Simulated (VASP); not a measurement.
Method: PBEsol GGA, VASP's PBE PAW potentials (set 64) (plane waves; VASP 6.6.1).

A VASP calculation is set up with these files.

File KPOINTS:
```
Automatic mesh
0
Gamma
8 8 8
0 0 0
```

**POSCAR**
```
CsCl
1
    4.0723852899     0.0000000000     0.0000000000
    0.0000000000     4.0723852899     0.0000000000
    0.0000000000     0.0000000000     4.0723852899
Cs Cl
1 1
Direct
  0.0000000000   0.0000000000   0.0000000000
  0.5000000000   0.5000000000   0.5000000000
```

**INCAR**
```
LASPH = T   ! aspherical one-centre terms
NEDOS = 1001   ! DOS grid
LOPTICS = T
NBANDS = 36
ALGO = Normal   ! blocked Davidson
ENCUT = 400
PREC = Accurate
SYSTEM = CsCl
ISMEAR = 0   ! Gaussian
LMAXMIX = 4   ! l cut-off of mixed one-centre charges
LREAL = F
SIGMA = 0.01   ! width (eV)
CSHIFT = 0.1
GGA = PS   ! PBEsol
NELM = 100
LCHARG = F
LWAVE = F
EDIFF = 1E-7
```

POTCAR, in this order: Cs_sv Cl (PBE.64 set). Program: vasp_std.

Unless said otherwise, spin-orbit coupling is left out, though it shifts the bands of the heavy elements here.

Problem. Predict the energy per atom (σ→0), band gap (on the k-mesh).

Solution. 
| Quantity | Result |
|---|---|
| energy per atom (σ→0) | -3.423 eV/atom |
| band gap (on the k-mesh) | 5.21 eV |

### OSZICAR
```
...
DAV:   9    -0.684621785374E+01    0.84605E-03   -0.90503E-04  2904   0.105E-01    0.145E-01
DAV:  10    -0.684634733632E+01   -0.12948E-03   -0.38127E-04  2976   0.622E-02    0.568E-02
DAV:  11    -0.684632254336E+01    0.24793E-04   -0.19207E-05  2864   0.177E-02    0.104E-02
DAV:  12    -0.684632415908E+01   -0.16157E-05   -0.36396E-06  2948   0.654E-03    0.313E-03
DAV:  13    -0.684632399095E+01    0.16813E-06   -0.14134E-07  3008   0.136E-03    0.120E-03
DAV:  14    -0.684632398383E+01    0.71221E-08   -0.29205E-08  2512   0.558E-04
   1 F= -.68463240E+01 E0= -.68463240E+01  d E =-.567719E-34
 imaginary and real dielectric function
```

The structure comes from a measured CsCl entry (Pm-3m) of the Crystallography Open Database, whose conditions weren't checked. It was relaxed first.
